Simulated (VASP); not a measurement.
## Titanium: convergence with the SCF threshold and SCF solver

How sensitive are energy, pressure and forces of Titanium to the SCF threshold and SCF solver? The series runs use r2SCAN. The SCF threshold tried: EDIFF = 0.01; EDIFF = 0.001; EDIFF = 1E-04; EDIFF = 1E-05; EDIFF = 1E-06; EDIFF = 1E-08. The SCF solver tried: ALGO = Normal; ALGO = Fast; ALGO = VeryFast; ALGO = All; ALGO = Damped; AMIX = 0.1, BMIX = 0.01; AMIX = 0.8; IMIX = 1, AMIX = 0.2. The atoms of the start are displaced at random from the sites of a P6_3/mmc cell.

Program: VASP 6.6.1. Level of theory: r2SCAN; plane waves and PAW (Ti_sv). Results are calculated unless marked as measured.

## Step 1: The starting structure

It takes space group Cmcm (No. 63, orthorhombic). That holds within 0.01 Å; VASP, at its tighter tolerance, finds 2 operations. The conventional cell has a = 2.950 Å, b = 5.110 Å, c = 4.680 Å, α = 90.00°, β = 90.00°, γ = 90.00°. Ti has 12 Ti at 2.85 to 2.95 Å nearest. That group holds within 0.01 Å; judged at 0.001 Å it is P-1 (No. 2).

Coordinates:

```xyz
2
Lattice="2.9500 0.0000 0.0000 -1.4750 2.5548 0.0000 0.0000 0.0000 4.6800" Properties=species:S:1:pos:R:3 pbc="T T T"
Ti    0.0670    1.6867    1.1629
Ti    1.4795    0.8675    3.5041
```

## Step 2: SCF threshold: EDIFF = 0.01

EDIFF stops the electronic loop; forces need it tighter than energies do. r2SCAN adds the kinetic-energy density, costs more than a GGA and is run with LASPH.

INCAR

```
SYSTEM = Ti
PREC = Accurate
ENCUT = 400
EDIFF = 0.01
NELM = 100
ISMEAR = -1
SIGMA = 0.05
LREAL = .FALSE.
ALGO = Normal
METAGGA = R2SCAN
LASPH = .TRUE.
NBANDS = 18
LORBIT = 11
LWAVE = .FALSE.
LCHARG = .FALSE.
KPAR = 2
ISIF = 2
```

POSCAR

```
Ti
1.0
    2.9500000000      0.0000000000      0.0000000000
   -1.4750000000      2.5547749412      0.0000000000
    0.0000000000      0.0000000000      4.6800000000
Ti
2
Direct
    0.3528290000      0.6602140000      0.2484870000
    0.6713060000      0.3395740000      0.7487300000
```

KPOINTS

```
Automatic mesh
0
Gamma
10 10 6
0 0 0
```

The projector-augmented-wave data sets are Ti_sv (PBE family, release 64).

Started as:

```bash
$ mpirun -np 2 vasp_std
```

The log of the run:

```text
[banner, memory and clock lines left out]
running    2 mpi-ranks, on    1 nodes
 distrk:  each k-point on    1 cores,    2 groups
 distr:  one band on    1 cores,    1 groups

 POSCAR found type information on POSCAR Ti
 POSCAR found :  1 types and       2 ions
|                                                                             |
|               ----> ADVICE to this user running VASP <----                  |
|                                                                             |
|     You enforced a specific xc type in the INCAR file but a different       |
|     [... a line on the potential file left out ...]
|     I HOPE YOU KNOW WHAT YOU ARE DOING!                                     |
|                                                                             |

 LDA part: xc-table for (None), standard interpolation
 POSCAR, INCAR and KPOINTS ok, starting setup
 FFT: planning ... GRIDC
 FFT: planning ... GRID_SOFT
 FFT: planning ... GRID
 WAVECAR not read
 entering main loop
       N       E                     dE             d eps       ncg     rms          rms(c)
DAV:   1     0.230631062450E+03    0.23063E+03   -0.11851E+04 11008   0.145E+03
DAV:   2    -0.290266367666E+01   -0.23353E+03   -0.23051E+03 11166   0.430E+02
DAV:   3    -0.333036584229E+02   -0.30401E+02   -0.30087E+02 20920   0.126E+02
DAV:   4    -0.345590341028E+02   -0.12554E+01   -0.12544E+01 12398   0.271E+01
DAV:   5    -0.346186968638E+02   -0.59663E-01   -0.59651E-01 17602   0.431E+00    0.142E+01
DAV:   6    -0.257920768134E+02    0.88266E+01   -0.16763E+01 12628   0.487E+01    0.258E+00
DAV:   7    -0.258501325290E+02   -0.58056E-01   -0.58960E-01 13514   0.612E+00    0.158E+00
DAV:   8    -0.258808104975E+02   -0.30678E-01   -0.85417E-02 15372   0.253E+00    0.329E-01
DAV:   9    -0.258821697234E+02   -0.13592E-02   -0.10160E-02  7816   0.914E-01
   1 F= -.25882170E+02 E0= -.25874073E+02  d E =-.161925E-01
```

It took 1.9 min on 2 MPI ranks of AMD EPYC 9R14 (Zen 4), shared host; peak memory 0.38 GiB.

Lines that name or quote the potential files are left out of all logs, and their timing lines are given in words.

OUTCAR, selected parts (step 2):

```text
ion  position               nearest neighbor table
   1  0.353  0.660  0.248-   2 2.85   2 2.85   2 2.91   2 2.91   2 2.92   2 2.92
   2  0.671  0.340  0.749-   1 2.85   1 2.85   1 2.91   1 2.91   1 2.92   1 2.92

  LATTYP: Found a hexagonal cell.
 ALAT       =     2.9500000000
 C/A-ratio  =     1.5864406780

 Subroutine GETGRP returns: Found  2 space group operations
 (whereof  1 operations were pure point group operations)

The static configuration has the point symmetry C_1 .
 The point group associated with its full space group is S_2 .

 Found    304 irreducible k-points:

   k-points           NKPTS =    304   k-points in BZ     NKDIM =    304   number of bands    NBANDS=     18

   dimension x,y,z NGX =    20 NGY =   20 NGZ =   32
   dimension x,y,z NGXF=    40 NGYF=   40 NGZF=   64

   ENCUT  =  400.0 eV  29.40 Ry    5.42 a.u.   4.81  4.81  7.63*2*pi/ulx,y,z

   NELECT =      24.0000    total number of electrons

 k-points in reciprocal lattice and weights: Automatic mesh
   0.00000000  0.00000000  0.00000000       0.002
   0.10000000  0.00000000  0.00000000       0.003
   0.00000000  0.10000000  0.00000000       0.003
  -0.10000000  0.10000000  0.00000000       0.003
   0.20000000  0.00000000  0.00000000       0.003
   0.00000000  0.20000000  0.00000000       0.003
  -0.20000000  0.20000000  0.00000000       0.003
   0.30000000  0.00000000  0.00000000       0.003
   0.00000000  0.30000000  0.00000000       0.003
[...]
-0.30000000 -0.40000000  0.50000000       0.003
   0.40000000  0.30000000  0.50000000       0.003

 average (electrostatic) potential at core
       1 -77.1519       2 -77.1519

 E-fermi :   8.2366

 k-point     1 :       0.0000    0.0000    0.0000
  band No.  band energies     occupation
    ...
      6     -25.8575      2.00000
      7     -25.8313      2.00000
      8     -25.8177      2.00000
      9       1.6896      2.00000
     10       5.4290      2.00000
     11       8.7497      0.00007
     12       9.0829      0.00000
     13       9.1375      0.00000
     14       9.1637      0.00000
     15       9.5712      0.00000
    ...

 k-point     2 :       0.1000    0.0000    0.0000
  band No.  band energies     occupation
    ...
      6     -25.8741      2.00000
      7     -25.8659      2.00000
      8     -25.8265      2.00000
      9       1.9751      2.00000
     10       5.6456      2.00000
     11       8.3159      0.34023
     12       8.6840      0.00026
     13       9.2937      0.00000
     14       9.4453      0.00000
     15       9.4995      0.00000
    ...

 k-point     3 :       0.0000    0.1000    0.0000
  band No.  band energies     occupation
    ...
      6     -25.8737      2.00000
      7     -25.8660      2.00000
      8     -25.8269      2.00000
      9       1.9751      2.00000
     10       5.6461      2.00000
     11       8.3178      0.32975
     12       8.6823      0.00027
     13       9.2958      0.00000
     14       9.4432      0.00000
     15       9.5027      0.00000
    ...

  Total       -0.9665276     -1.1737928     -1.2298997     -0.2007681     -0.0000115     -0.0003723
  in kB      -43.9040251    -53.3189405    -55.8675651     -9.1197884     -0.0005214     -0.0169125
  external PRESSURE =     -51.0301769 kB  Pullay stress =       0.0000000 kB

  energy-cutoff  :      400.00
  volume of cell :       35.27
      direct lattice vectors                 reciprocal lattice vectors
     2.950000000  0.000000000  0.000000000     0.338983051  0.195711956  0.000000000
    -1.475000000  2.554774941  0.000000000     0.000000000  0.391423911  0.000000000
     0.000000000  0.000000000  4.680000000     0.000000000  0.000000000  0.213675214

 POSITION                                       TOTAL-FORCE (eV/Angst)
 -----------------------------------------------------------------------------------
      0.06703      1.68670      1.16292        -0.125547      0.066920      0.003151
      1.47948      0.86754      3.50406         0.125547     -0.066920     -0.003151
 -----------------------------------------------------------------------------------
    total drift:                                0.000001      0.000002     -0.000023

  FREE ENERGIE OF THE ION-ELECTRON SYSTEM (eV)
  ---------------------------------------------------
  free  energy   TOTEN  =       -25.8821697234 eV

  energy  without entropy=      -25.8659772172  energy(sigma->0) =      -25.87407347

 total charge
# of ion       s       p       d       tot
------------------------------------------
    1        2.241   6.134   1.821  10.196
    2        2.241   6.134   1.821  10.196
--------------------------------------------------
tot          4.483  12.268   3.642  20.392

[... 3 further parts left out ...]
```

The k-mesh is coarse for a metal. The PAW data sets were made with PBE, which is usual practice but a small mismatch for other functionals.

This step gave:

```yaml
electronic_steps: 9
electrons: 24
bands: 18
irreducible_k_points: 304
symmetry_operations: 2
free_energy_toten: -25.88 eV
energy_at_zero_smearing: -25.87 eV
fermi_energy: 8.237 eV
pressure: -5.103 GPa
metallic: yes
```

The series starts at -12.9370 eV an atom and -5.10 GPa, after 9 cycles in 1.9 min.

## Step 3: SCF threshold: EDIFF = 0.001

Edit INCAR of step 2 so:

```diff
@@ -3,3 +3,3 @@
 ENCUT = 400
-EDIFF = 0.01
+EDIFF = 0.001
 NELM = 100
```

POSCAR is that of step 2.

KPOINTS is that of step 2.

Started as:

```bash
$ mpirun -np 2 vasp_std
```

The log of the run:

```text
[banner, memory and clock lines left out]
running    2 mpi-ranks, on    1 nodes
[...]
[... a notice as in an earlier step ...]

 LDA part: xc-table for (None), standard interpolation
 POSCAR, INCAR and KPOINTS ok, starting setup
[...]
entering main loop
       N       E                     dE             d eps       ncg     rms          rms(c)
[... 4 cycles as in an earlier step ...]
DAV:   5    -0.346186969563E+02   -0.59663E-01   -0.59651E-01 17618   0.431E+00    0.142E+01
DAV:   6    -0.257920772538E+02    0.88266E+01   -0.16763E+01 12628   0.487E+01    0.258E+00
DAV:   7    -0.258501326175E+02   -0.58055E-01   -0.58960E-01 13514   0.612E+00    0.158E+00
DAV:   8    -0.258808512601E+02   -0.30719E-01   -0.85824E-02 16132   0.253E+00    0.332E-01
DAV:   9    -0.258823107074E+02   -0.14594E-02   -0.11208E-02 13212   0.894E-01    0.876E-02
DAV:  10    -0.258822900400E+02    0.20667E-04   -0.34290E-04  6472   0.208E-01
   1 F= -.25882290E+02 E0= -.25874199E+02  d E =-.161821E-01
```

Run time: 2.1 min. Hardware: 2 MPI ranks; peak memory 0.38 GiB.

From OUTCAR (step 3):

```text
  Total       -0.4986392     -0.7043364     -0.7055365     -0.1995061     -0.0001027     -0.0001552
  in kB      -22.6504310    -31.9941202    -32.0486382     -9.0624626     -0.0046628     -0.0070483
  external PRESSURE =     -28.8977298 kB  Pullay stress =       0.0000000 kB

 POSITION                                       TOTAL-FORCE (eV/Angst)
 -----------------------------------------------------------------------------------
      0.06703      1.68670      1.16292        -0.124232      0.066290      0.003163
      1.47948      0.86754      3.50406         0.124232     -0.066290     -0.003163
 -----------------------------------------------------------------------------------
    total drift:                                0.000001      0.000002     -0.000023

  FREE ENERGIE OF THE ION-ELECTRON SYSTEM (eV)
  ---------------------------------------------------
  free  energy   TOTEN  =       -25.8822900400 eV

  energy  without entropy=      -25.8661079477  energy(sigma->0) =      -25.87419899

[... 2 parts as in an earlier step ...]

[... 1 further part left out ...]
[key lines of the parts left out:]
E-fermi :   8.2308
```

Against the run before the energy moves by -0.06 meV an atom and the pressure by +2.21 GPa, after 10 cycles in 2.1 min.

## Step 4: SCF threshold: EDIFF = 1E-04

Edit INCAR of step 3 so:

```diff
@@ -3,3 +3,3 @@
 ENCUT = 400
-EDIFF = 0.001
+EDIFF = 1E-04
 NELM = 100
```

POSCAR is that of step 3.

KPOINTS is that of step 3.

Started as:

```bash
$ mpirun -np 2 vasp_std
```

The log of the run:

```text
[... set-up lines as in an earlier step ...]
 entering main loop
       N       E                     dE             d eps       ncg     rms          rms(c)
[... 8 cycles as in an earlier step ...]
DAV:   9    -0.258823215025E+02   -0.14702E-02   -0.11316E-02 15036   0.894E-01    0.890E-02
DAV:  10    -0.258823021138E+02    0.19389E-04   -0.30264E-04 12386   0.167E-01
   1 F= -.25882302E+02 E0= -.25874212E+02  d E =-.161795E-01
```

The job ended after 2.3 min (2 MPI ranks; peak memory 0.38 GiB; 4.6 min of CPU time).

Parts of OUTCAR (step 4):

```text
  Total       -0.5411541     -0.7478089     -0.7404339     -0.2003901      0.0002728     -0.0005106
  in kB      -24.5816512    -33.9688402    -33.6338305     -9.1026200      0.0123900     -0.0231950
  external PRESSURE =     -30.7281073 kB  Pullay stress =       0.0000000 kB

 POSITION                                       TOTAL-FORCE (eV/Angst)
 -----------------------------------------------------------------------------------
      0.06703      1.68670      1.16292        -0.124813      0.066473      0.002915
      1.47948      0.86754      3.50406         0.124813     -0.066473     -0.002915
 -----------------------------------------------------------------------------------
    total drift:                                0.000001      0.000002     -0.000023

  FREE ENERGIE OF THE ION-ELECTRON SYSTEM (eV)
  ---------------------------------------------------
  free  energy   TOTEN  =       -25.8823021138 eV

  energy  without entropy=      -25.8661226633  energy(sigma->0) =      -25.87421239

[... 2 parts as in an earlier step ...]

[... 1 further part left out ...]
[key lines of the parts left out:]
E-fermi :   8.2311
```

Against the run before the energy moves by -0.01 meV an atom and the pressure by -0.18 GPa, after 10 cycles in 2.3 min.

## Step 5: SCF threshold: EDIFF = 1E-05

Edit INCAR of step 4 so:

```diff
@@ -3,3 +3,3 @@
 ENCUT = 400
-EDIFF = 1E-04
+EDIFF = 1E-05
 NELM = 100
```

POSCAR is that of step 4.

KPOINTS is that of step 4.

Started as:

```bash
$ mpirun -np 2 vasp_std
```

The log of the run:

```text
[... set-up lines as in an earlier step ...]
 entering main loop
       N       E                     dE             d eps       ncg     rms          rms(c)
[... 9 cycles as in an earlier step ...]
DAV:  10    -0.258823031706E+02    0.18332E-04   -0.31320E-04 14930   0.167E-01    0.356E-02
DAV:  11    -0.258822753158E+02    0.27855E-04   -0.79895E-05 14352   0.107E-01    0.154E-02
DAV:  12    -0.258822742210E+02    0.10947E-05   -0.16156E-05  8524   0.453E-02
   1 F= -.25882274E+02 E0= -.25874180E+02  d E =-.161876E-01
```

The job ended after 2.9 min (2 MPI ranks; peak memory 0.38 GiB; 5.4 min of CPU time).

OUTCAR, selected parts (step 5):

```text
  Total       -0.3332757     -0.5389707     -0.5436805     -0.1989989      0.0002281     -0.0004522
  in kB      -15.1388794    -24.4824710    -24.6964104     -9.0394245      0.0103591     -0.0205409
  external PRESSURE =     -21.4392536 kB  Pullay stress =       0.0000000 kB

 POSITION                                       TOTAL-FORCE (eV/Angst)
 -----------------------------------------------------------------------------------
      0.06703      1.68670      1.16292        -0.125436      0.066780      0.002857
      1.47948      0.86754      3.50406         0.125436     -0.066780     -0.002857
 -----------------------------------------------------------------------------------
    total drift:                                0.000001      0.000002     -0.000023

  FREE ENERGIE OF THE ION-ELECTRON SYSTEM (eV)
  ---------------------------------------------------
  free  energy   TOTEN  =       -25.8822742210 eV

  energy  without entropy=      -25.8660866103  energy(sigma->0) =      -25.87418042

[... 2 parts as in an earlier step ...]

[... 1 further part left out ...]
[key lines of the parts left out:]
E-fermi :   8.2292
```

Against the run before the energy moves by +0.02 meV an atom and the pressure by +0.93 GPa, after 12 cycles in 2.9 min.

## Step 6: SCF threshold: EDIFF = 1E-06

Edit INCAR of step 5 so:

```diff
@@ -3,3 +3,3 @@
 ENCUT = 400
-EDIFF = 1E-05
+EDIFF = 1E-06
 NELM = 100
```

POSCAR is that of step 5.

KPOINTS is that of step 5.

Started as:

```bash
$ mpirun -np 2 vasp_std
```

The log of the run:

```text
[... set-up lines as in an earlier step ...]
 entering main loop
       N       E                     dE             d eps       ncg     rms          rms(c)
[... 10 cycles as in an earlier step ...]
DAV:  11    -0.258822753183E+02    0.27852E-04   -0.79920E-05 14390   0.107E-01    0.154E-02
DAV:  12    -0.258822743365E+02    0.98180E-06   -0.17231E-05 12198   0.452E-02    0.102E-02
DAV:  13    -0.258822769075E+02   -0.25710E-05   -0.44880E-06 12478   0.231E-02    0.788E-04
DAV:  14    -0.258822774983E+02   -0.59075E-06   -0.32535E-07  6436   0.475E-03
   1 F= -.25882277E+02 E0= -.25874182E+02  d E =-.161901E-01
```

Run time: 3 min. Hardware: 2 MPI ranks; peak memory 0.39 GiB.

From OUTCAR (step 6):

```text
  Total       -0.3640247     -0.5697585     -0.5768527     -0.1991029      0.0002432     -0.0004496
  in kB      -16.5356373    -25.8809901    -26.2032382     -9.0441494      0.0110452     -0.0204220
  external PRESSURE =     -22.8732885 kB  Pullay stress =       0.0000000 kB

 POSITION                                       TOTAL-FORCE (eV/Angst)
 -----------------------------------------------------------------------------------
      0.06703      1.68670      1.16292        -0.125536      0.066836      0.002890
      1.47948      0.86754      3.50406         0.125536     -0.066836     -0.002890
 -----------------------------------------------------------------------------------
    total drift:                                0.000001      0.000002     -0.000023

  FREE ENERGIE OF THE ION-ELECTRON SYSTEM (eV)
  ---------------------------------------------------
  free  energy   TOTEN  =       -25.8822774983 eV

  energy  without entropy=      -25.8660873787  energy(sigma->0) =      -25.87418244

[... 2 parts as in an earlier step ...]

[... 1 further part left out ...]
[key lines of the parts left out:]
E-fermi :   8.2294
```

Against the run before the energy stays within 0.01 meV an atom; the pressure moves by -0.14 GPa, after 14 cycles in 3 min.

## Step 7: SCF threshold: EDIFF = 1E-08

Edit INCAR of step 6 so:

```diff
@@ -3,3 +3,3 @@
 ENCUT = 400
-EDIFF = 1E-06
+EDIFF = 1E-08
 NELM = 100
```

POSCAR is that of step 6.

KPOINTS is that of step 6.

Started as:

```bash
$ mpirun -np 2 vasp_std
```

The log of the run:

```text
[... set-up lines as in an earlier step ...]
 entering main loop
       N       E                     dE             d eps       ncg     rms          rms(c)
[... 12 cycles as in an earlier step ...]
DAV:  13    -0.258822769083E+02   -0.25718E-05   -0.44967E-06 12804   0.231E-02    0.778E-04
DAV:  14    -0.258822775144E+02   -0.60612E-06   -0.46683E-07 16610   0.477E-03    0.135E-03
DAV:  15    -0.258822775280E+02   -0.13589E-07   -0.17598E-08  9356   0.106E-03    0.750E-04
DAV:  16    -0.258822774851E+02    0.42862E-07   -0.10469E-08  6684   0.134E-03    0.186E-04
DAV:  17    -0.258822774731E+02    0.12016E-07   -0.23801E-09  6272   0.541E-04    0.347E-05
DAV:  18    -0.258822774745E+02   -0.13515E-08   -0.65705E-10  6174   0.277E-04
   1 F= -.25882277E+02 E0= -.25874182E+02  d E =-.161902E-01
```

Elapsed: 3.5 min, on 2 MPI ranks; peak memory 0.39 GiB.

OUTCAR, selected parts (step 7):

```text
  Total       -0.3661797     -0.5719451     -0.5787811     -0.1991331      0.0002433     -0.0004436
  in kB      -16.6335271    -25.9803149    -26.2908349     -9.0455193      0.0110527     -0.0201499
  external PRESSURE =     -22.9682256 kB  Pullay stress =       0.0000000 kB

 POSITION                                       TOTAL-FORCE (eV/Angst)
 -----------------------------------------------------------------------------------
      0.06703      1.68670      1.16292        -0.125506      0.066819      0.002879
      1.47948      0.86754      3.50406         0.125506     -0.066819     -0.002879
 -----------------------------------------------------------------------------------
    total drift:                                0.000001      0.000002     -0.000023

  FREE ENERGIE OF THE ION-ELECTRON SYSTEM (eV)
  ---------------------------------------------------
  free  energy   TOTEN  =       -25.8822774745 eV

  energy  without entropy=      -25.8660872977  energy(sigma->0) =      -25.87418239

[... 2 parts as in an earlier step ...]

[... 1 further part left out ...]
[key lines of the parts left out:]
E-fermi :   8.2294
```

Against the run before the energy stays within 0.01 meV an atom; the pressure moves by -0.01 GPa, after 18 cycles in 3.5 min.

## Step 8: The SCF threshold series as a table

This step: convergence of r2SCAN results with the threshold; plane waves and PAW (VASP 6.6.1).

This step runs nothing: it gathers the runs above.

Differences are taken from the run with EDIFF = 1E-08. Results of the series, by row:

```csv
setting,status,energy less the reference (meV/atom),pressure (GPa),largest force difference (meV/Å),SCF cycles,wall time (s)
EDIFF = 0.01,converged,0.05446,-5.103,0.272,9,113
EDIFF = 0.001,converged,-0.0083,-2.89,1.274,10,128
EDIFF = 1E-04,converged,-0.015,-3.073,0.693,10,140
EDIFF = 1E-05,converged,9.85e-4,-2.144,0.07,12,173.1
EDIFF = 1E-06,converged,-2.50e-5,-2.287,0.03,14,178
EDIFF = 1E-08,converged,0,-2.297,0,18,207
```

(Continued in part 2 of 3.)

[Lines on the potential files, build, host, timing and source positions are cut from VASP's logs without a mark.]

[Logs are printed without paths, hosts, clocks, repeated set-up lines and the standing remarks that a program may print on its own settings, such as how far it seeks lower states.]

[Hosts, paths, dates, database ids (printed as entryN), source tags and the programs' standing remarks are cut or masked in the printed files.]

[A measured line is paired with the nearest computed mode of its activity, which favours agreement.]

[In band tables of VASP the shares of atoms and orbitals are scaled to a sum of 1 inside the atoms' spheres.]
